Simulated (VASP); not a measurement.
An input for Quantum ESPRESSO's pw.x (written as the equivalent of a VASP run, and not itself run):

```
&CONTROL
  calculation = 'vc-relax'
  pseudo_dir = './pseudo'
  outdir = './out'
  tprnfor = .true.
  tstress = .true.
  nstep = 60
  forc_conv_thr = 0.00078
/
&SYSTEM
  ibrav = 0
  nat = 4
  ntyp = 2
  ecutwfc = 80
  occupations = 'smearing'
  smearing = 'methfessel-paxton'
  degauss = 0.00735
  input_dft = 'pz'
/
&ELECTRONS
  conv_thr = 7.3e-08
  electron_maxstep = 100
/
&IONS
/
&CELL
/
ATOMIC_SPECIES
  In 114.818 In.upf
  As 74.922 As.upf
CELL_PARAMETERS angstrom
     5.9892727    0.0000000    0.0000000
    -0.0000000    4.2850230    0.0000000
     0.0000000    0.0000000    4.2850230
ATOMIC_POSITIONS crystal
  In   0.0000000  1.0000000  0.0000000
  In   0.5000000  0.5000000  0.5000000
  As   0.2500000  0.0000000  0.5000000
  As   0.7500000  0.5000000  0.0000000
K_POINTS automatic
  5 7 7 0 0 0
```

**Question.** Write the VASP files for the same calculation (LDA).

**Answer.** Several could match; the one computed here: 
**POSCAR**
```
InAs
1.0
  5.9892726958   0.0000000000   0.0000000000
  0.0000000000   4.2850229677   0.0000000000
  0.0000000000   0.0000000000   4.2850229677
In As
2 2
Cart
  0.0000000000   4.2850229677   0.0000000000
  2.9946363479   2.1425114838   2.1425114838
  1.4973181740   0.0000000000   2.1425114838
  4.4919545219   2.1425114838   0.0000000000
```

File KPOINTS:
```
kpoints
0
Gamma
  5 7 7
0 0 0
```

INCAR:
```
PREC=Accurate
LCHARG=.FALSE.
LREAL=.FALSE.   # projection in real space or not
ISMEAR=1   # Methfessel-Paxton
SIGMA=0.1   # width (eV)
NSW=60
ISIF=3   # ions, shape and volume
ENCUT=400   # plane-wave cut-off (eV)
SYSTEM=InAs
ALGO=Normal
NELM=100
EDIFF=1E-6   # SCF stop (eV)
EDIFFG=-0.02   # ionic stop
LASPH=.TRUE.   # aspherical one-centre terms
LMAXMIX=4   # l cut-off of mixed one-centre charges
LWAVE=.FALSE.
IBRION=2   # conjugate gradients
```

POTCAR, in this order: In_d As (LDA.64 set). Program: vasp_std.

Limits of the translation: the potentials are each code's own (VASP's PAW set, PseudoDojo norm-conserving files in pw.x), so ENCUT and ecutwfc are chosen apart and not converted; conv_thr bounds pw.x's estimated SCF error, while EDIFF bounds the energy change between steps; forc_conv_thr acts on force components and is met together with etot_conv_thr.

The compound is InAs in the zinc blende structure, in a four-atom tetragonal cell that starts slightly too short along its long axis to be cubic; the symmetry kept is tetragonal, so the relaxation needn't restore the cubic shape. This run relaxes it. Symmetry was kept, so distortions that lower it aren't found. The start is the result of an earlier pass.
